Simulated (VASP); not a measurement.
Input:

```
ZrN
1.0
    0.00000     2.31938     2.31938
    2.31938     0.00000     2.31938
    2.31938     2.31938     0.00000
Zr N
1 1
Cartesian
  0.00000   0.00000   0.00000
  2.31938   2.31938   2.31938
```

All values below come from AM05 GGA, VASP's PBE PAW potentials (set 64) (plane waves; VASP 6.6.1). Settings: 520 eV cut-off, 14×14×14 Γ-centred mesh, first-order Methfessel-Paxton smearing of 0.10 eV, potentials Zr_sv N.

Task: Give the stress tensor in GPa (positive for a compressed cell).

Result: 
```
-13.71    0.00    0.00
  0.00  -13.71    0.00
  0.00    0.00  -13.71
```
The pressure is its mean diagonal, -13.71 GPa.

The compound is ZrN in the rock salt structure. This cell is one point of a volume scan, at 1.06 of the reference volume. The electron count is odd and the run is not spin-polarised, which forces a metal.
